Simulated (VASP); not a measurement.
Calculation: Hartree-Fock, VASP's PBE PAW potentials (set 64) (plane waves; VASP).

VASP ran on this input.

**INCAR**
```
SYSTEM = MgO
PREC = Accurate
ENCUT = 520
EDIFF = 1E-6
NELM = 60
ALGO = Normal
LREAL = .FALSE.
LASPH = .TRUE.
ISMEAR = 0
SIGMA = 0.05
GGA = PE
AEXX = 1.0
ALDAC = 0.0
AGGAC = 0.0
HFRCUT = -1
LHFCALC = .TRUE.
PRECFOCK = Fast
ISYM = 3
LWAVE = .FALSE.
LCHARG = .FALSE.
ISIF = 2
```

**KPOINTS**
```
Automatic mesh
0
Gamma
8 8 8
0 0 0
```

File POSCAR:
```
MgO
1
    0.0000000000     2.1234462331     2.1234462331
    2.1234462331     0.0000000000     2.1234462331
    2.1234462331     2.1234462331     0.0000000000
Mg O
1 1
Direct
  0.0000000000   0.0000000000   0.0000000000
  0.5000000000   0.5000000000   0.5000000000
```

File KPOINTS_OPT:
```
named points and PBE's band edges
7
Reciprocal
  0.000000   0.000000   0.000000 1 ! GAMMA
  0.500000   0.000000   0.500000 1 ! X
  0.500000   0.500000   0.500000 1 ! L
  0.500000   0.250000   0.750000 1 ! W
  0.375000   0.375000   0.750000 1 ! K
  0.625000   0.250000   0.625000 1 ! U
  0.035710   0.000000   0.035710 1 ! near an edge
```

POTCAR, in this order: Mg O (PBE.64 set). Program: vasp_std. Read from the step before: WAVECAR.

What VASP printed:

File OSZICAR:
```
       N       E                     dE             d eps       ncg     rms          rms(c)
DAV:   1    -0.215572181376E+02   -0.21557E+02   -0.42379E+00   464   0.187E+01    0.874E-01
DAV:   2    -0.216904166315E+02   -0.13320E+00   -0.33898E-01   496   0.480E+00    0.786E-01
DAV:   3    -0.216750515211E+02    0.15365E-01   -0.21607E-02   504   0.142E+00    0.528E-01
DAV:   4    -0.216658497626E+02    0.92018E-02   -0.16504E-02   472   0.106E+00    0.348E-01
DAV:   5    -0.216646635728E+02    0.11862E-02   -0.93733E-03   480   0.730E-01    0.257E-01
DAV:   6    -0.216640487327E+02    0.61484E-03   -0.17349E-03   488   0.363E-01    0.167E-01
DAV:   7    -0.216635493298E+02    0.49940E-03   -0.53986E-04   480   0.329E-01    0.781E-02
DAV:   8    -0.216634841525E+02    0.65177E-04   -0.56858E-04   472   0.285E-01    0.231E-02
DAV:   9    -0.216635172547E+02   -0.33102E-04   -0.18827E-04   472   0.153E-01    0.183E-02
DAV:  10    -0.216635081814E+02    0.90734E-05   -0.76284E-06   480   0.330E-02    0.138E-02
DAV:  11    -0.216634989875E+02    0.91938E-05   -0.17158E-05   472   0.324E-02    0.502E-03
DAV:  12    -0.216635004698E+02   -0.14823E-05   -0.18426E-05   480   0.352E-02    0.435E-03
DAV:  13    -0.216635015911E+02   -0.11213E-05   -0.40459E-06   304   0.156E-02    0.468E-03
DAV:  14    -0.216635010909E+02    0.50027E-06   -0.13974E-07   248   0.490E-03
   1 F= -.21663501E+02 E0= -.21663501E+02  d E =-.145614E-10
       N       E                     dE             ncg
```

**OUTCAR**
```
------------------------ aborting loop because EDIFF is reached ----------------------------------------
  FORCE on cell =-STRESS in cart. coord.  units (eV):
  Direction    XX          YY          ZZ          XY          YZ          ZX
  --------------------------------------------------------------------------------------
  Total       -0.8014285     -0.8014285     -0.8014285      0.0000000      0.0000000     -0.0000000
  in kB      -67.0535153    -67.0535153    -67.0535153      0.0000000      0.0000000     -0.0000000
  external PRESSURE =     -67.0535153 kB  Pullay stress =       0.0000000 kB
  volume of cell :       19.15
      direct lattice vectors                 reciprocal lattice vectors
     0.000000000  2.123446233  2.123446233    -0.235466287  0.235466287  0.235466287
     2.123446233  0.000000000  2.123446233     0.235466287 -0.235466287  0.235466287
     2.123446233  2.123446233  0.000000000     0.235466287  0.235466287 -0.235466287
  FREE ENERGIE OF THE ION-ELECTRON SYSTEM (eV)
  ---------------------------------------------------
  free  energy   TOTEN  =       -21.6635010909 eV

  energy  without entropy=      -21.6635010909  energy(sigma->0) =      -21.66350109

  exchange ACFDT corr.  =         0.00000000  see jH, gK, PRB 81, 115126
```
(Selected blocks of OUTCAR.)

The compound is MgO in the rock salt structure. Its cell was relaxed with PBE first and held fixed here, so a stress remains under Hartree-Fock.
